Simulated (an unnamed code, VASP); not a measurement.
# NiSe2 (1T-NiSe2, 2 layers, AA stacking) in two plane-wave programs

Aim: how closely do two programs agree when they are given the same cell, functional and k mesh? Of the first pair: The structure shown is the end of the unnamed-code relaxation below.

Main program and level: unnamed code; plane waves, with VASP 6.6.1 beside it; PBE with D3(BJ).

## Step 1: The structure

The cell holds 6 atoms: 4 Se and 2 Ni. Cell: a = 3.527 Å, b = 3.527 Å, c = 24.783 Å, α = 90.0°, β = 90.0°, γ = 120.0°. Vacuum lies along c.

## Step 2: unnamed code: relaxation, PBE with D3(BJ)

The unnamed code runs on its default PAW (the set named soft_2) files.

This run makes the geometry at which the two programs are then compared.

Input file input.yaml:

```yaml
crystal:
  lattice:
    - [3.55, 0.0, 0.0]
    - [-1.775, 3.0743901834, 0.0]
    - [0.0, 0.0, 24.7829680644]
  atoms:
    - { symbol: Se, position: [0.6666666667, 0.3333333333, 0.3429774827] }
    - { symbol: Ni, position: [0.0, 0.0, 0.3881997504] }
    - { symbol: Se, position: [0.3333333333, 0.6666666667, 0.4334220181] }
    - { symbol: Se, position: [0.6666666667, 0.3333333333, 0.5665779819] }
    - { symbol: Ni, position: [0.0, 0.0, 0.6118002496] }
    - { symbol: Se, position: [0.3333333333, 0.6666666667, 0.6570225173] }
kpoints:
  mp_grid: { grid: [12, 12, 1] }
hamiltonian:
  xc: pbe
  dispersion: d3bj
scf:
  occupations: { method: fermi_dirac, width: 0.05 }
  convergence: { dr2_threshold: 1.0e-08 }
efield:
  axis: 3
  dipole_correction: true
  ramp_position: 0.97
  ramp_width: 0.04
relax:
  f_tol: 0.01
  cell: { fix: [c, alpha, beta] }
output:
  write_potential: true
  write_density: true
  volumetric_format: npy
```

Command:

```bash
$ dft run input.yaml --threads 4 --pin off --max-ram 16384MiB --backend cpu --events-out ev --progress --plain --runs-dir out
```

Numbers of over 12 decimals in the logs are rounded to 6 here.

What it wrote:

```text
Warning: relax.cell: scf.convergence.dr2_threshold = 1e-8 eV is looser than the 6e-10 eV advised for a relaxation that steers and ends on the stress (1e-10 eV for each atom of the cell: 6). What an SCF threshold leaves in a stress goes as its square root, and in the free energy as the threshold itself, and one threshold admits the most on a small cell: [figures from the program's tests cut] Set scf.convergence.dr2_threshold to 6e-10 eV or tighter. The threshold is an SCF's pass mark: one that does not reach it within its budget of iterations ends unconverged, or closes short of it on a stop that the run arms, and scf.convergence.dr2_threshold's page says what that costs each kind of run
Engine: dft, aarch64-unknown-linux-gnu
Pseudopotentials: kind: paw
Pseudopotential: Se, paw, valence charge 16, recommended cutoff 420 eV (normal), Se.paw
Pseudopotential: Ni, paw, valence charge 18, recommended cutoff 420 eV (normal), Ni.paw
Functional definition: PBE
  parameter kappa = 0.804
  parameter beta = 0.066725
  exchange = pbe_x(kappa = kappa, mu = beta*pi^2/3)
  correlation = pbe_c(beta = beta)
Crystal: 6 atoms, lattice volume = 270.483 Å³
Basis set: ecut = 420 eV, 5201 PW (Γ), exchange–correlation on 48×48×360 points (8 copies of the dense FFT grid, shifted against one another)
Bands: 60, of which v1, the nominal top of the filled ones, is band 50 counted from 1 (49 counted from 0)
Symmetry: 6 space group operations
k-points: 19 of 144 (time reversal used)
Non-local potential: Se, projectors of the file, l = 0: 2, l = 1: 2, l = 2: 3, l = 3: 1
Non-local potential: Ni, projectors of the file, l = 0: 3, l = 1: 2, l = 2: 3, l = 3: 1
PAW form: soft (Blöchl's): semilocal exchange-correlation on the pseudo side does not see the compensation charge
PAW one-centre angular grid: Se, 590 points (default); XC on 64 Gauss nodes
PAW one-centre angular grid: Ni, 590 points (default); XC on 64 Gauss nodes
Initial density: superposition of atomic densities (neutral atoms: chi_scale 0, normalization atom), corrected by the library's trained network
Initial wavefunctions: pseudopotential atomic-orbital guess
Functional: x = pbe(κ = 0.804, μ = 0.219515), c = pbe(β = 0.066725)
SCF iter   1: F=—  HF=-33558.853119 eV  |F-HF|=—  |Δ(HF+E_count)|=         —  Δρ=4.62e-3  dr2=5.20e-2  ethr=1.77e-3  p=0.000 e·Å  D=3.51e-5 V/Å  ΔV_dip=-0.00 eV  dr2_dipole=5.75e-8  V_vac-E_F(+/−)=4.83/4.83 eV  ⟨swp⟩=8.7  Hψ=4782  notcnv=0  defer=12
efield: sawtooth ramp at fractional position 0.9700 (set: `efield.ramp_position`, or a place that a band, a saddle search or an elastic batch's reference lends), width 0.0400; the density the first Hamiltonian is built on has a dipole p = 0.000 e·Å; the dipole correction subtracts the counter field D = 3.51e-5 V/Å, which shifts the + side's vacuum level by -0.00 eV against the − side's; the planar-averaged density in the ramp window peaks in size at 1.3e-5 e/Å³
preconditioner: auto → LDOS  [metal: Δε(μ)=0.062 eV  Ē_g=9.162 eV  σ=0.050 eV  W_gap=0.30  n_scr=72 (ndim 8)  ℏωp=15.0 eV  f_vac=0.569  D(μ)=1.85/eV (n_scr^D=8)  β→1.0]
SCF iter   2: F=—  HF=-33558.858836 eV  |F-HF|=—  |Δ(HF+E_count)|=   5.72e-3  Δρ=8.75e-3  dr2=1.56e-1  ethr=5.20e-5  p=0.000 e·Å  D=1.87e-5 V/Å  ΔV_dip=-0.00 eV  dr2_dipole=2.55e-8  V_vac-E_F(+/−)=4.83/4.83 eV  ⟨swp⟩=3.3  Hψ=2461  notcnv=0  defer=29
SCF iter   3: F=—  HF=-33558.847225 eV  |F-HF|=—  |Δ(HF+E_count)|=   1.16e-2  Δρ=1.95e-3  dr2=6.66e-3  ethr=5.20e-5  p=0.000 e·Å  D=1.18e-5 V/Å  ΔV_dip=-0.00 eV  dr2_dipole=6.41e-9  V_vac-E_F(+/−)=4.78/4.78 eV  ⟨swp⟩=2.2  Hψ=1562  notcnv=0  defer=29
SCF iter   4: F=—  HF=-33558.846540 eV  |F-HF|=—  |Δ(HF+E_count)|=   6.85e-4  Δρ=2.19e-4  dr2=9.67e-5  ethr=6.66e-6  p=0.000 e·Å  D=2.14e-6 V/Å  ΔV_dip=-0.00 eV  dr2_dipole=2.34e-11  V_vac-E_F(+/−)=4.78/4.78 eV  ⟨swp⟩=2.1  Hψ=1560  notcnv=0  defer=29
SCF iter   5: F=—  HF=-33558.846551 eV  |F-HF|=—  |Δ(HF+E_count)|=   1.06e-5  Δρ=4.59e-5  dr2=8.92e-6  ethr=9.67e-8  p=0.000 e·Å  D=2.61e-6 V/Å  ΔV_dip=-0.00 eV  dr2_dipole=1.92e-10  V_vac-E_F(+/−)=4.78/4.78 eV  ⟨swp⟩=2.6  Hψ=1854  notcnv=0  defer=29
SCF iter   6: F=—  HF=-33558.846574 eV  |F-HF|=—  |Δ(HF+E_count)|=   2.33e-5  Δρ=1.72e-5  dr2=5.21e-7  ethr=8.92e-9  p=0.000 e·Å  D=9.50e-7 V/Å  ΔV_dip=-0.00 eV  dr2_dipole=1.72e-12  V_vac-E_F(+/−)=4.78/4.78 eV  ⟨swp⟩=2.2  Hψ=1558  notcnv=0  defer=29
SCF iter   7: F=—  HF=-33558.846575 eV  |F-HF|=—  |Δ(HF+E_count)|=   8.26e-7  Δρ=5.61e-6  dr2=9.91e-8  ethr=5.21e-10  p=0.000 e·Å  D=1.60e-6 V/Å  ΔV_dip=-0.00 eV  dr2_dipole=8.98e-11  V_vac-E_F(+/−)=4.78/4.78 eV  ⟨swp⟩=2.5  Hψ=1900  notcnv=0  defer=29
[...]
SCF iter   4: F=—  HF=-33559.321986 eV  |F-HF|=—  |Δ(HF+E_count)|=   3.33e-7  Δρ=6.28e-6  dr2=6.83e-8  ethr=3.59e-11  p=0.000 e·Å  D=1.33e-5 V/Å  ΔV_dip=-0.00 eV  dr2_dipole=6.70e-14  V_vac-E_F(+/−)=5.06/5.06 eV  ⟨swp⟩=3.0  Hψ=2193  notcnv=0
SCF iter   5: F=-33559.321986 eV  HF=-33559.321986 eV  |F-HF|=2.86e-8  |Δ(HF+E_count)|=   2.52e-9  Δρ=3.14e-7  dr2=3.52e-10  ethr=1.00e-11  p=0.000 e·Å  D=1.33e-5 V/Å  ΔV_dip=-0.00 eV  dr2_dipole=1.53e-13  V_vac-E_F(+/−)=5.06/5.06 eV  ⟨swp⟩=11.1  Hψ=8783  notcnv=0
SCF 8 converged in 5 iterations: F = -33559.321986 eV  dr2 = 3.52e-10
relax step   8: F+E_penalty+E_count = -33559.32198612 eV  Δ(F+E_penalty+E_count) = +2.052e-4 eV  max|allowed force component| = 3.182e-3 eV/Å  Δτ_max = 0.0000 Å  P = +0.004 GPa  Ω = 266.943 Å³  fix = [c, alpha, beta]  reactions: c -0.011 GPa  stress off target by 1.08e-2 GPa on what of the cell is left free  SCF on the basis re-selected at this cell (its energy is not comparable with the rows above)  (5 SCF iters)
basis re-selected at this cell: Δ(F+E_penalty+E_count) = +2.052e-4 eV, ΔP = -0.000 GPa vs the last step (what re-selecting the basis moved, of the pressure what is left beyond the Pulay correction that the steps carried, after the strain that the cell walked since its last selection, with what the two solves' SCF thresholds leave and, on support functions, any second-order correction that the steps lacked; it is no m [...]
WARN: The output density's exchange-correlation potential varies sharply where the density is thin. Do not read a vacuum level from v_tot or v_xc, or from such a field of the output density. On a cell that repeats whose density bears no net charge and no dipole along the vacuum's axis use v_es (v_loc + v_h of the components); under efield.dipole_correction with no amplitude use v_es + v_field, which holds any externa [...]
SCF converged after 5 iterations
Free energy (F): -33559.321986 eV
Harris-Foulkes:  -33559.321986 eV  (|F-HF|=2.86e-8)
Internal energy: -33559.298454 eV  (E = F + TS)
E sigma→0 (E₀):  -33559.310220 eV
Entropy (-TS):   -0.023532 eV (-3.922 meV/atom)
Fermi energy:    1.777163 eV
Dipole field:    D = 0.000013 V/Å  (p = 0.000019 e·Å, saw-weighted, corrected)
Work function:   Φ+ = 5.0646 eV   Φ− = 5.0649 eV
Levels:          The Fermi level and band energies are counted from a zero that moves with the ramp; work functions are not
--- Per-component energies (eV) ---
  E_band       = -3150.339795
  E_kinetic    = 1038.436191
  E_local      = -156843.914786  (includes V_loc(G=0)·N_el)
  E_nonlocal   = -1110.021936
  E_hartree    = 77276.730190
  E_xc         = -586.584714
  E_vxc        = -611.770056  (∫ρ·V_xc dr)
  E_paw        = -10905.612055  (= ΣΔE_a)
  E_vpaw       = -176.533041  (= ΣTr[D̂ρ^β])
  E_aug_tail   = -0.001249  (compensation charges beyond the density's cutoff)
  E_efield     = 0.000000  (sawtooth field / dipole correction)
  E_vefield    = -0.000318  (∫n·V_field dr)
  E_ewald      = 57573.735339
  E_disp       = -2.065434  (pairwise vdW)
  E_smearing   = -0.023532  (= −TS)
  E_closure    = -0.000000  (closes the sum)
  Σ components = -33559.321986   (vs F -33559.321986, Δ=0.00e0)
--- Forces (eV/Å), atoms counted from 1 ---
  atom   1  Se     0.00000000     0.00000000     0.00318171
  atom   2  Ni     0.00000000    -0.00000000    -0.00271126
  atom   3  Se     0.00000000     0.00000000    -0.00075579
  atom   4  Se     0.00000000    -0.00000000     0.00075112
  atom   5  Ni     0.00000000     0.00000000     0.00271214
  atom   6  Se     0.00000000    -0.00000000    -0.00317793
  max |Σ_I F_I| component: 1.65e-8 eV/Å
--- Stress (GPa, compression-positive) ---
        0.010761       0.000000       0.000000
        0.000000       0.010761      -0.000000
        0.000000      -0.000000      -0.010699
  P = ⅓ Tr σ = 0.0036 GPa (0.036 kbar)
--- Band table (eV; the first three rows and the last of 19) ---
  k-point 0: bands = [... 46 lower, 1.4231, 1.7841, 1.7841, 2.4959, 3.1095, 3.1095, 3.4683, 3.4683, ... 6 higher]
  k-point 1: bands = [... 46 lower, 1.3020, 1.3913, 1.6936, 2.5043, 2.8877, 3.0447, 3.1112, 3.4564, ... 6 higher]
  k-point 2: bands = [... 46 lower, 0.9878, 1.0806, 1.4046, 1.6337, 2.3212, 2.9202, 3.1005, 3.4443, ... 6 higher]
  k-point 18: bands = [... 46 lower, 0.0130, 0.0130, 0.2503, 0.2503, 1.8247, 1.8247, 3.0925, 3.0925, ... 6 higher]
--- Relaxed structure (7 steps of the walk, 6 accepted, 1 SCFs on fresh bases) ---
  F+E_penalty+E_count = -33559.32198612 eV   max|allowed force component| = 3.182e-3 eV/Å   (the final SCF, on the basis selected at the relaxed cell)
  cell:  # Å, volume = 266.9427 Å³
    - [3.526688, 0.0, 0]
    - [-1.763344, 3.054202, 0]
    - [0, 0, 24.7829680644]
  atoms:
    - { symbol: Se, position: [0.666667, 0.333333, 0.353054] }
    - { symbol: Ni, position: [8.053910233031576e-18, 0, 0.403787] }
    - { symbol: Se, position: [0.333333, 0.666667, 0.452979] }
    - { symbol: Se, position: [0.666667, 0.333333, 0.547021] }
    - { symbol: Ni, position: [-8.053910639726016e-18, 0, 0.596213] }
    - { symbol: Se, position: [0.333333, 0.666667, 0.646946] }
```

Wall time 66 s (4 threads of Arm Neoverse V1, shared host); peak memory 0.77 GiB.

## Step 3: VASP: single point, PBE with D3(BJ), cell relaxed in part, pair 1

The same cell, functional, mesh and smearing now go to VASP, with its own data sets.

Lines of VASP's logs that name or quote its potential files are left out.

Input file INCAR:

```
SYSTEM = NiSe2
PREC = Accurate
ENCUT = 600
EDIFF = 1E-06
NELM = 120
ISMEAR = -1
SIGMA = 0.05
LREAL = .FALSE.
ALGO = Normal
GGA = PE
IVDW = 12
NBANDS = 28
LASPH = .TRUE.
LORBIT = 11
LWAVE = .FALSE.
LCHARG = .FALSE.
ISIF = 2
LDIPOL = .TRUE.
IDIPOL = 3
DIPOL = 0.5 0.5 0.5
LVHAR = .TRUE.
GGA_COMPAT = .FALSE.
NELMDL = -8
KPAR = 2
```

Input file POSCAR:

```
NiSe2
1.0
    3.5266881511      0.0000000000      0.0000000000
   -1.7633440755      3.0542015301      0.0000000000
    0.0000000000      0.0000000000     24.7829680644
Se Ni
4 2
Direct
    0.6666666667      0.3333333333      0.3530542250
    0.3333333333      0.6666666667      0.4529787956
    0.6666666667      0.3333333333      0.5470212169
    0.3333333333      0.6666666667      0.6469457634
    0.0000000000      0.0000000000      0.4037867617
    0.0000000000      0.0000000000      0.5962132375
```

Input file KPOINTS:

```
Automatic mesh
0
Gamma
12 12 1
0 0 0
```

Potentials, in the order of the species: Se and Ni (PBE family, release 64).

Command:

```bash
$ mpirun -np 2 vasp_std
```

What it wrote:

```text
[banner, memory and clock lines left out]
running    2 mpi-ranks, on    1 nodes
 distrk:  each k-point on    1 cores,    2 groups
 distr:  one band on    1 cores,    1 groups

 POSCAR found type information on POSCAR SeNi
 POSCAR found :  2 types and       6 ions
 LDA part: xc-table for (Slater+PW92), standard interpolation
 POSCAR, INCAR and KPOINTS ok, starting setup
 FFT: planning ... GRIDC
 FFT: planning ... GRID_SOFT
 FFT: planning ... GRID
 WAVECAR not read
 entering main loop
       N       E                     dE             d eps       ncg     rms          rms(c)
DAV:   1     0.355307840809E+03    0.35531E+03   -0.18539E+04  1064   0.147E+03
DAV:   2     0.190107996626E+02   -0.33630E+03   -0.32560E+03  1328   0.308E+02
DAV:   3    -0.279587003063E+02   -0.46969E+02   -0.45094E+02  1276   0.124E+02
DAV:   4    -0.302318923504E+02   -0.22732E+01   -0.22211E+01  1232   0.286E+01
DAV:   5    -0.302908591038E+02   -0.58967E-01   -0.58768E-01  1328   0.448E+00
DAV:   6    -0.302927872284E+02   -0.19281E-02   -0.19280E-02  1416   0.774E-01
DAV:   7    -0.302928439476E+02   -0.56719E-04   -0.56718E-04  1384   0.120E-01
DAV:   8    -0.302928462483E+02   -0.23006E-05   -0.23006E-05  1256   0.219E-02    0.223E+01
DAV:   9    -0.450110846319E+02   -0.14718E+02   -0.11024E+02  1304   0.198E+02    0.437E+01
DAV:  10    -0.305927073768E+02    0.14418E+02   -0.19775E+01  1316   0.809E+01    0.188E+01
DAV:  11    -0.266357975631E+02    0.39569E+01   -0.19355E+01  1396   0.941E+01    0.844E+00
DAV:  12    -0.264495368056E+02    0.18626E+00   -0.59052E+00  1416   0.274E+01    0.189E+00
DAV:  13    -0.264459106262E+02    0.36262E-02   -0.25829E-01  1532   0.400E+00    0.142E+00
DAV:  14    -0.264346446815E+02    0.11266E-01   -0.29704E-02  1356   0.150E+00    0.736E-01
[...]
DAV:  22    -0.264312444043E+02   -0.27138E-04   -0.24895E-06   904   0.865E-03    0.208E-03
DAV:  23    -0.264312543264E+02   -0.99220E-05   -0.61522E-07   780   0.903E-03    0.871E-04
DAV:  24    -0.264312601499E+02   -0.58236E-05   -0.56115E-07   820   0.495E-03    0.103E-03
DAV:  25    -0.264312612519E+02   -0.11020E-05   -0.51383E-08   732   0.270E-03    0.808E-04
DAV:  26    -0.264312635287E+02   -0.22768E-05   -0.22410E-07   740   0.120E-03    0.369E-04
DAV:  27    -0.264312646671E+02   -0.11384E-05   -0.15709E-08   660   0.581E-04    0.290E-04
DAV:  28    -0.264312659063E+02   -0.12392E-05   -0.26687E-08   672   0.135E-03    0.244E-04
DAV:  29    -0.264312666887E+02   -0.78235E-06   -0.30860E-08   672   0.971E-04
   1 F= -.28496470E+02 E0= -.28484147E+02  d E =-.246450E-01
```

From OUTCAR (step 3):

```text
ion  position               nearest neighbor table
   1  0.667  0.333  0.353-   5 2.39   5 2.39   5 2.39
   2  0.333  0.667  0.453-   5 2.37   5 2.37   5 2.37
   3  0.667  0.333  0.547-   6 2.37   6 2.37   6 2.37
   4  0.333  0.667  0.647-   6 2.39   6 2.39   6 2.39
   5  0.000  0.000  0.404-   2 2.37   2 2.37   2 2.37   1 2.39   1 2.39   1 2.39
   6  0.000  0.000  0.596-   3 2.37   3 2.37   3 2.37   4 2.39   4 2.39   4 2.39

  LATTYP: Found a hexagonal cell.
 ALAT       =     3.5266881511
 C/A-ratio  =     7.0272638245

 Subroutine GETGRP returns: Found 12 space group operations
 (whereof 12 operations were pure point group operations)

The static configuration has the point symmetry D_3d.

 Found     19 irreducible k-points:

   k-points           NKPTS =     19   k-points in BZ     NKDIM =     19   number of bands    NBANDS=     28

   dimension x,y,z NGX =    28 NGY =   28 NGZ =  200
   dimension x,y,z NGXF=    56 NGYF=   56 NGZF=  400

   ENCUT  =  600.0 eV  44.10 Ry    6.64 a.u.   7.04  7.04 49.50*2*pi/ulx,y,z

   NELECT =      44.0000    total number of electrons

 k-points in reciprocal lattice and weights: Automatic mesh
   0.00000000  0.00000000  0.00000000       0.007
   0.08333333  0.00000000  0.00000000       0.042
   0.16666667  0.00000000  0.00000000       0.042
   0.25000000  0.00000000  0.00000000       0.042
   0.33333333  0.00000000  0.00000000       0.042
   0.41666667  0.00000000  0.00000000       0.042
   0.50000000  0.00000000  0.00000000       0.021
   0.08333333  0.08333333  0.00000000       0.042
   0.16666667  0.08333333  0.00000000       0.083
[...]
0.33333333  0.25000000  0.00000000       0.083
   0.33333333  0.33333333  0.00000000       0.014

 dipolmoment           0.000000      0.000000     -0.000000 electrons x Angstroem

 average (electrostatic) potential at core
       1 -59.3410       2 -59.6706       3 -59.6706       4 -59.3410       5 -92.7431
       6 -92.7431

 E-fermi :  -0.6736

 k-point     1 :       0.0000    0.0000    0.0000
  band No.  band energies     occupation
    ...
     17      -2.0148      2.00000
     18      -1.0057      1.99739
     19      -1.0057      1.99739
     20      -0.6415      0.68993
     21      -0.6415      0.68993
     22       0.0635      0.00000
     23       0.6568      0.00000
     24       0.6568      0.00000
     25       1.0136      0.00000
     26       1.0136      0.00000
    ...

 k-point     2 :       0.0833    0.0000    0.0000
  band No.  band energies     occupation
    ...
     17      -1.9359      2.00000
     18      -1.4063      2.00000
     19      -1.1296      1.99978
     20      -1.0395      1.99868
     21      -0.7341      1.54065
     22       0.0659      0.00000
     23       0.4400      0.00000
     24       0.5933      0.00000
     25       0.6609      0.00000
     26       1.0031      0.00000
    ...

 k-point     3 :       0.1667    0.0000    0.0000
  band No.  band energies     occupation
    ...
     18      -1.7211      2.00000
     19      -1.4490      2.00000
     20      -1.3556      2.00000
     21      -1.0277      1.99832
     22      -0.8107      1.87905
     23      -0.1295      0.00004
     24       0.4705      0.00000
     25       0.6574      0.00000
     26       0.9935      0.00000
     27       4.2900      0.00000
    ...

 Edisp (eV)   -2.06520

  Total       0.07872     0.07872     0.02948     0.00000     0.00000     0.00000
  in kB       0.47249     0.47249     0.17693     0.00000     0.00000     0.00000
  external pressure =        0.37 kB  Pullay stress =        0.00 kB

  energy-cutoff  :      600.00
  volume of cell :      266.94
      direct lattice vectors                 reciprocal lattice vectors
     3.526688151  0.000000000  0.000000000     0.283552148  0.163708909  0.000000000
    -1.763344076  3.054201530  0.000000000     0.000000000  0.327417818  0.000000000
     0.000000000  0.000000000 24.782968064     0.000000000  0.000000000  0.040350292

 POSITION                                       TOTAL-FORCE (eV/Angst)
 -----------------------------------------------------------------------------------
      1.76334      1.01807      8.74973        -0.000000      0.000000     -0.014138
     -0.00000      2.03613     11.22616         0.000000      0.000000      0.032789
      1.76334      1.01807     13.55681        -0.000000      0.000000     -0.032789
     -0.00000      2.03613     16.03324         0.000000     -0.000000      0.014138
      0.00000      0.00000     10.00703        -0.000000      0.000000     -0.005648
      0.00000      0.00000     14.77593        -0.000000     -0.000000      0.005648
 -----------------------------------------------------------------------------------
    total drift:                                0.000000     -0.000000     -0.000019

  FREE ENERGIE OF THE ION-ELECTRON SYSTEM (eV)
  ---------------------------------------------------
  free  energy   TOTEN  =       -28.4964697628 eV

  energy  without entropy=      -28.4718247434  energy(sigma->0) =      -28.48414725

 vacuum level on the upper side and lower side of the slab         4.406         4.406

 total charge
# of ion       s       p       d       tot
------------------------------------------
    1        1.485   2.238   0.049   3.771
    2        1.495   2.224   0.065   3.783
    3        1.495   2.224   0.065   3.783
    4        1.485   2.238   0.049   3.771
    5        0.461   0.585   8.336   9.382
    6        0.461   0.585   8.336   9.382
--------------------------------------------------
tot          6.881  10.093  16.899  33.873

[... 3 further parts left out ...]
```

This run has no spin polarisation, so a moment on Ni, if there is one, isn't seen.

## Step 4: Side by side

Known differences besides the potentials themselves: the data sets hold 100 valence electrons in the unnamed code (on its default PAW (the set named soft_2) files) and 44 in VASP; the cutoff is 420 eV in the unnamed code and 600 eV in VASP; the unnamed code's pressure holds a Pulay correction, VASP's none. Total energies have different zeros and are not compared.

The two programs side by side:

```
                                   quantity  unnamed  VASP  difference
                             pressure (GPa)    0.00  0.04       -0.03
 work function, lower of the two faces (eV)    5.06  5.08       -0.01
work function, higher of the two faces (eV)    5.06  5.08       -0.01
```

The largest component of a force difference here is 34 meV/Å. Where the cell holds vacuum, a pressure given here is an average over it and none of the material.

(Part 1 of 2 ends here.)

[Lines on the potential files, build, host, timing and source positions are cut from VASP's logs without a mark.]

[Logs are printed without paths, hosts, clocks, repeated set-up lines and the standing remarks that a program may print on its own settings, such as how far it seeks lower states.]

[Hosts, paths, dates, database ids (printed as entryN), source tags and the programs' standing remarks are cut or masked in the printed files.]

[VASP runs that did not converge can be left out without a line of their own.]
